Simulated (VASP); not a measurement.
Wanted: the native input for a VASP 6.6.1 run.

| Quantity | Value |
| --- | --- |
| Task | single point |
| Functional | LDA |
| Potentials or basis | VASP PAW LDA potentials, release 64 (Os, N) |
| Cutoff | 520 eV |
| k mesh | 7 × 7 × 7 |
| Occupations | gaussian, width 0.05 eV |
| Spin | collinear spin, ferromagnetic start |
| Starting moments | [1.0, 0.0] μB |
| Fixed moment | 0 μB |
| Hubbard terms | Os d U = 4 eV |
| Further INCAR settings | ALGO = Normal; EDIFF = 1e-06; NBANDS = 18 |

The structure of OsN lies in POSCAR:

```
OsN
1.0
    2.6244534400      0.0000000000      0.0000000000
    0.0000000000      2.6244534400      0.0000000000
    0.0000000000      0.0000000000      2.6244534400
Os N
1 1
Direct
    0.0000000000      0.0000000000      0.0000000000
    0.5000000000      0.5000000000      0.5000000000
```

The cell comes from a database or a generator and needn't be the stable form of this composition.

One way to write it, as run:

INCAR

```
SYSTEM = OsN
ALGO = Normal
EDIFF = 1E-6
ENCUT = 520
GGA = CA
ISIF = 2
ISMEAR = 0
ISPIN = 2
LASPH = .TRUE.
LCHARG = .FALSE.
LDAU = .TRUE.
LDAUJ = 0 0
LDAUL = 2 -1
LDAUPRINT = 1
LDAUTYPE = 2
LDAUU = 4 0
LMAXMIX = 4
LORBIT = 11
LREAL = .FALSE.
LWAVE = .FALSE.
MAGMOM = 1 0
NBANDS = 18
NELM = 100
NUPDOWN = 0
PREC = Accurate
SIGMA = 0.05
```

KPOINTS

```
k-points
0
G
  7 7 7
  0 0 0
```

Potentials or basis: VASP PAW LDA potentials, release 64 (Os, N).

Launch:

```sh
$ cat potpaw_LDA.64/Os/POTCAR potpaw_LDA.64/N/POTCAR > POTCAR
$ mpirun -np 1 vasp_std > vasp.out
```

It gave:

```yaml
Pressure: 8.9 GPa
Net_moment: 0.00 μB per cell
Valence_electrons_inside_the_program's_atomic_spheres: Os 8.21; N 3.54
```

Caveat: the total moment is fixed, so each spin has its own Fermi level.

It took 8.5 s on 1 thread of Intel(R) Xeon(R) Platinum 8488C (Sapphire Rapids) (shared host), peak memory 0.12 GiB.
